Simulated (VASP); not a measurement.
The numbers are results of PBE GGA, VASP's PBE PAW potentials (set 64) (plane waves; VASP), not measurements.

VASP ran on this input.

INCAR:
```
ALGO = Fast
EDIFF = 1E-5
EDIFFG = -0.03
ENCUT = 400
GGA = PE
IBRION = 2
ISIF = 2
ISMEAR = 0
ISYM = 0
LASPH = .TRUE.
LCHARG = .FALSE.
LMAXMIX = 4
LREAL = Auto
LWAVE = .TRUE.
NELECT = 256.0
NELM = 100
NELMIN = 4
NSW = 60
PREC = Normal
SIGMA = 0.05
SYSTEM = Ga32As32H
```

### POSCAR
```
Ga32As32H
1.0
 11.5222104212   0.0000000000   0.0000000000
  0.0000000000  11.5222104212   0.0000000000
  0.0000000000   0.0000000000  11.5222104212
Ga As H
32 32 1
Cartesian
  5.7611052106   0.0000000000   0.0000000000
  8.6416578159   2.8805526053   0.0000000000
  8.6416578159   0.0000000000   2.8805526053
  0.0000000000   0.0000000000   0.0000000000
  2.8805526053   2.8805526053   0.0000000000
  5.7611052106   5.7611052106   0.0000000000
  8.6416578159   8.6416578159   0.0000000000
  2.8805526053   0.0000000000   2.8805526053
  5.7817414895   2.9306972651   2.8944944799
  8.6416578159   5.7611052106   2.8805526053
  5.7611052106   0.0000000000   5.7611052106
  8.6416578159   2.8805526053   5.7611052106
  8.6416578159   0.0000000000   8.6416578159
  0.0000000000   5.7611052106   0.0000000000
  2.8805526053   8.6416578159   0.0000000000
  0.0000000000   2.8805526053   2.8805526053
  2.8764161318   5.7655643060   2.8883531418
  5.7611052106   8.6416578159   2.8805526053
  0.0000000000   0.0000000000   5.7611052106
  2.8318712663   2.8409277237   5.7351341483
  5.7397775991   5.7651725509   5.7217683842
  8.6416578159   8.6416578159   5.7611052106
  2.8805526053   0.0000000000   8.6416578159
  5.7611052106   2.8805526053   8.6416578159
  8.6416578159   5.7611052106   8.6416578159
  0.0000000000   8.6416578159   2.8805526053
  0.0000000000   5.7611052106   5.7611052106
  2.8805526053   8.6416578159   5.7611052106
  0.0000000000   2.8805526053   8.6416578159
  2.8805526053   5.7611052106   8.6416578159
  5.7611052106   8.6416578159   8.6416578159
  0.0000000000   8.6416578159   8.6416578159
  7.2013815133   1.4402763027   1.4402763027
 10.0819341186   4.3208289080   1.4402763027
 10.0819341186   1.4402763027   4.3208289080
  1.4402763027   1.4402763027   1.4402763027
  4.3486780905   4.3258065029   1.4054331383
  7.2013815133   7.2013815133   1.4402763027
 10.0819341186  10.0819341186   1.4402763027
  4.3555453279   1.4510380472   4.3162776348
  7.1522623302   4.2840730567   4.3356464706
 10.0819341186   7.2013815133   4.3208289080
  7.2013815133   1.4402763027   7.2013815133
 10.0819341186   4.3208289080   7.2013815133
 10.0819341186   1.4402763027  10.0819341186
  1.4402763027   7.2013815133   1.4402763027
  4.3208289080  10.0819341186   1.4402763027
  1.4471320179   4.3219235179   4.3215087184
  4.2734495787   7.1706287336   4.2966553105
  7.2013815133  10.0819341186   4.3208289080
  1.4402763027   1.4402763027   7.2013815133
  4.3569856043   4.2709262146   7.1631047302
  7.2013815133   7.2013815133   7.2013815133
 10.0819341186  10.0819341186   7.2013815133
  4.3208289080   1.4402763027  10.0819341186
  7.2013815133   4.3208289080  10.0819341186
 10.0819341186   7.2013815133  10.0819341186
  1.4402763027  10.0819341186   4.3208289080
  1.4402763027   7.2013815133   7.2013815133
  4.3208289080  10.0819341186   7.2013815133
  1.4402763027   4.3208289080  10.0819341186
  4.3208289080   7.2013815133  10.0819341186
  7.2013815133  10.0819341186  10.0819341186
  1.4402763027  10.0819341186  10.0819341186
  4.2986256085   4.3024394601   4.3479867579
```

### KPOINTS
```
Automatic mesh
0
Gamma
1 1 1
0 0 0
```

POTCAR, in this order: Ga As H (PBE.64 set). Program: vasp_gam.

The cell is charged, with a uniform compensating background. The supercell is sampled at Γ alone, which is coarse: total energies, pressure and levels can be off, energies of defects by several tenths of an eV.

### Question
What does the run give for the energy per atom (σ→0)?

### Answer

```json
{
 "energy per atom (σ→0)": "-4.048 eV/atom"
}
```

File OSZICAR:
```
...
RMM:   4    -0.263161729429E+03   -0.11131E-05   -0.62219E-05   282   0.154E-02
  14 F= -.26316173E+03 E0= -.26312352E+03  d E =-.986736E-03
       N       E                     dE             d eps       ncg     rms          rms(c)
DAV:   1    -0.263161771643E+03   -0.43326E-04   -0.40556E-03   364   0.120E-01    0.231E-02
RMM:   2    -0.263161794496E+03   -0.22853E-04   -0.28172E-04   322   0.309E-02    0.831E-03
RMM:   3    -0.263161799516E+03   -0.50201E-05   -0.47409E-05   242   0.128E-02    0.534E-03
RMM:   4    -0.263161800026E+03   -0.50990E-06   -0.68568E-06   192   0.498E-03
  15 F= -.26316180E+03 E0= -.26312360E+03  d E =-.105733E-02
```

The cell is a supercell with a defect, built from GaAs (zinc blende): H_i, charge +1. The run is not spin-polarised, so no state with unpaired spins was tried. Hydrogen sits at the tetrahedral site among four Ga atoms, and the run ends with three nearly degenerate top levels partly filled, not with a closed-shell H⁺. Other sites for hydrogen may lie lower.
